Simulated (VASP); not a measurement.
All values below come from optB88-vdW, VASP's PBE PAW potentials (set 64) (plane waves; VASP 6.6.1).

Input for VASP

POSCAR:
```
PtTe2
1.0
  4.0858777063   0.0000000000   0.0000000000
 -2.0429388531   3.5384734976   0.0000000000
  0.0000000000   0.0000000000   5.3850451655
Te Pt
2 1
Direct
  0.3333330000   0.6666670000   0.2540000000
  0.6666670000   0.3333330000   0.7460000000
  0.0000000000   0.0000000000   0.0000000000
```

**KPOINTS**
```
Regular mesh
0
Gamma
 12 12 8
0 0 0
```

**INCAR**
```
# general
SYSTEM   = PtTe2
PREC     = Normal
ENCUT    = 400
LREAL    = F
LASPH    = T

# electronic loop
EDIFF    = 1E-5
NELM     = 100
NELMIN   = 4
ALGO     = Fast
LMAXMIX  = 6

# smearing
ISMEAR   = 1
SIGMA    = 0.1

# functional
GGA      = BO
LUSE_VDW = T
AGGAC    = 0.0
PARAM1   = 0.1833333333
PARAM2   = 0.22

# ions
IBRION   = 2
NSW      = 20
ISIF     = 2
EDIFFG   = -0.03

# output
LWAVE    = F
LCHARG   = F
```

POTCAR, in this order: Te Pt (PBE.64 set). Program: vasp_std.

Output

OUTCAR:
```
 ion  position               nearest neighbor table
   1  0.333  0.667  0.254-   3 2.73   3 2.73   3 2.73   2 3.55   2 3.55   2 3.55   2 3.61   2 3.61
                             2 3.61
   2  0.667  0.333  0.746-   3 2.73   3 2.73   3 2.73   1 3.55   1 3.55   1 3.55   1 3.61   1 3.61
                             1 3.61
   3  0.000  0.000  0.000-   1 2.73   2 2.73   1 2.73   2 2.73   2 2.73   1 2.73
  LATTYP: Found a hexagonal cell.
 ALAT       =     4.0858777063
 C/A-ratio  =     1.3179653315
 Subroutine PRICEL returns:
 Original cell was already a primitive cell.
 Subroutine GETGRP returns: Found 12 space group operations
The static configuration has the point symmetry D_3d.
The dynamic configuration has the point symmetry D_3d.
 Subroutine INISYM returns: Found 12 space group operations
 Subroutine IBZKPT returns following result:
 Found    131 irreducible k-points:

 Following reciprocal coordinates:
            Coordinates               Weight
  0.000000  0.000000  0.000000      1.000000
  0.083333 -0.000000  0.000000      6.000000
  0.166667  0.000000  0.000000      6.000000
  0.250000 -0.000000  0.000000      6.000000
  0.333333  0.000000  0.000000      6.000000
  0.416667 -0.000000  0.000000      6.000000
  0.500000 -0.000000  0.000000      3.000000
  0.083333  0.083333  0.000000      6.000000
  0.166667  0.083333  0.000000     12.000000
  0.250000  0.083333  0.000000     12.000000
  0.333333  0.083333  0.000000     12.000000
  0.416667  0.083333  0.000000     12.000000
  0.166667  0.166667  0.000000      6.000000
  0.250000  0.166667  0.000000     12.000000
  0.333333  0.166667  0.000000     12.000000
  0.416667  0.166667  0.000000      6.000000
  0.250000  0.250000  0.000000      6.000000
  0.333333  0.250000  0.000000     12.000000
  0.333333  0.333333  0.000000      2.000000
  0.000000  0.000000  0.125000      2.000000
...
```

### OSZICAR
```
       N       E                     dE             d eps       ncg     rms          rms(c)
DAV:   1     0.997335092516E+02    0.99734E+02   -0.80041E+03  4010   0.992E+02
DAV:   2    -0.372363648763E+01   -0.10346E+03   -0.10113E+03  5166   0.193E+02
DAV:   3    -0.736313850626E+01   -0.36395E+01   -0.36127E+01  4700   0.398E+01
DAV:   4    -0.741592781648E+01   -0.52789E-01   -0.52779E-01  5766   0.509E+00
DAV:   5    -0.741622708518E+01   -0.29927E-03   -0.29924E-03  4847   0.320E-01    0.120E+01
RMM:   6    -0.718726320436E+01    0.22896E+00   -0.17411E+00  3930   0.869E+00    0.756E+00
RMM:   7    -0.708038127920E+01    0.10688E+00   -0.29489E-01  3930   0.362E+00    0.403E+00
RMM:   8    -0.706081936296E+01    0.19562E-01   -0.63776E-02  3930   0.200E+00    0.357E-01
RMM:   9    -0.705990913485E+01    0.91023E-03   -0.82451E-03  3952   0.669E-01    0.217E-01
RMM:  10    -0.705995713582E+01   -0.48001E-04   -0.18395E-03  3946   0.342E-01    0.901E-02
RMM:  11    -0.705996338623E+01   -0.62504E-05   -0.51932E-04  4010   0.172E-01    0.255E-02
RMM:  12    -0.705996040545E+01    0.29808E-05   -0.81870E-05  3647   0.661E-02
   1 F= -.70599604E+01 E0= -.70602677E+01  d E =-.705996E+01
       N       E                     dE             d eps       ncg     rms          rms(c)
DAV:   1    -0.706239805969E+01   -0.24347E-02   -0.81711E-02  4182   0.161E+00    0.155E-01
RMM:   2    -0.706255827503E+01   -0.16022E-03   -0.22718E-03  3930   0.307E-01    0.611E-02
RMM:   3    -0.706256782182E+01   -0.95468E-05   -0.21917E-04  3929   0.123E-01    0.411E-02
RMM:   4    -0.706256913469E+01   -0.13129E-05   -0.45526E-05  3174   0.544E-02
   2 F= -.70625691E+01 E0= -.70628305E+01  d E =-.260873E-02
       N       E                     dE             d eps       ncg     rms          rms(c)
DAV:   1    -0.706331441930E+01   -0.74660E-03   -0.79931E-02  4021   0.159E+00    0.151E-01
RMM:   2    -0.706347962155E+01   -0.16520E-03   -0.22733E-03  3930   0.309E-01    0.599E-02
RMM:   3    -0.706349234272E+01   -0.12721E-04   -0.22986E-04  3930   0.125E-01    0.426E-02
RMM:   4    -0.706349470684E+01   -0.23641E-05   -0.49833E-05  3225   0.564E-02
   3 F= -.70634947E+01 E0= -.70637097E+01  d E =-.353430E-02
```

OUTCAR:
```
------------------------ aborting loop because EDIFF is reached ----------------------------------------
  FORCE on cell =-STRESS in cart. coord.  units (eV):
  Direction    XX          YY          ZZ          XY          YZ          ZX
  --------------------------------------------------------------------------------------
  Total        0.0256593      0.0256593     -0.0851664      0.0000000     -0.0000000      0.0000000
  in kB        0.5280383      0.5280381     -1.7526214      0.0000000     -0.0000000      0.0000000
  external PRESSURE =      -0.2321817 kB  Pullay stress =       0.0000000 kB
  volume of cell :       77.86
      direct lattice vectors                 reciprocal lattice vectors
     4.085877706  0.000000000  0.000000000     0.244745455  0.141303870  0.000000000
    -2.042938853  3.538473498  0.000000000     0.000000000  0.282607741  0.000000000
     0.000000000  0.000000000  5.385045166     0.000000000  0.000000000  0.185699464
  FREE ENERGIE OF THE ION-ELECTRON SYSTEM (eV)
  ---------------------------------------------------
  free  energy   TOTEN  =        -7.0634947068 eV

  energy  without entropy=       -7.0641398331  energy(sigma->0) =       -7.06370975

 reached required accuracy - stopping structural energy minimisation
```
(Selected blocks of OUTCAR.)

### CONTCAR
```
PtTe2
   1.00000000000000
     4.0858777062999998    0.0000000000000000    0.0000000000000000
    -2.0429388530999999    3.5384734976000001    0.0000000000000000
     0.0000000000000000    0.0000000000000000    5.3850451655000002
  Te              Pt
     2     1
Direct
     0.3333330000000032    0.6666669999999968    0.2573788186867056
     0.6666669999999968    0.3333330000000032    0.7426211813132944
     0.0000000000000000    0.0000000000000000    0.0000000000000000
```

### OUTCAR
```
 val. band max:        7.7127768347   @ k =  -0.0833   0.4167   0.1250

 cond. band min:       7.7418445554   @ k =   0.0833   0.0833   0.1250


 Fermi energy:         7.7248319890

 k-point     1 :       0.0000    0.0000    0.0000
  band No.  band energies     occupation
      1      -5.8430      2.00000
      2      -2.9357      2.00000
      3       1.4242      2.00000
      4       2.4115      2.00000
      5       2.4115      2.00000
      6       4.2238      2.00000
      7       4.2238      2.00000
      8       5.1723      2.00000
      9       7.2918      2.00000
     10       7.2918      2.00000
     11       8.7352     -0.00000
     12       8.7353     -0.00000
     13       9.0130     -0.00000
     14      10.7766      0.00000
     15      11.6228      0.00000

 k-point     2 :       0.0833   -0.0000    0.0000
  band No.  band energies     occupation
      1      -5.7734      2.00000
      2      -2.9652      2.00000
      3       1.5065      2.00000
      4       2.4487      2.00000
      5       2.4585      2.00000
      6       4.1641      2.00000
      7       4.1900      2.00000
      8       5.0918      2.00000
      9       6.8023      2.00000
     10       7.0909      2.00000
     11       8.2070     -0.00000
     12       8.8819     -0.00000
     13       9.2824     -0.00000
     14      11.2687      0.00000
     15      12.0027      0.00000

 k-point     3 :       0.1667    0.0000    0.0000
  band No.  band energies     occupation
      1      -5.5697      2.00000
      2      -3.0504      2.00000
      3       1.7440      2.00000
      4       2.5536      2.00000
      5       2.5953      2.00000
      6       3.9154      2.00000
      7       4.1102      2.00000
      8       4.8282      2.00000
      9       6.0504      2.00000
     10       6.6369      2.00000
     11       7.4710      2.00195
     12       9.1867     -0.00000
     13       9.3564     -0.00000
     14      11.8505      0.00000
     15      12.4567      0.00000
...
```

Unless said otherwise, spin-orbit coupling is left out, though it shifts the bands of the heavy elements here.

The compound is PtTe2 in the 1T layered structure. This run relaxes the ions in a fixed cell. Symmetry was kept, so distortions that lower it aren't found.
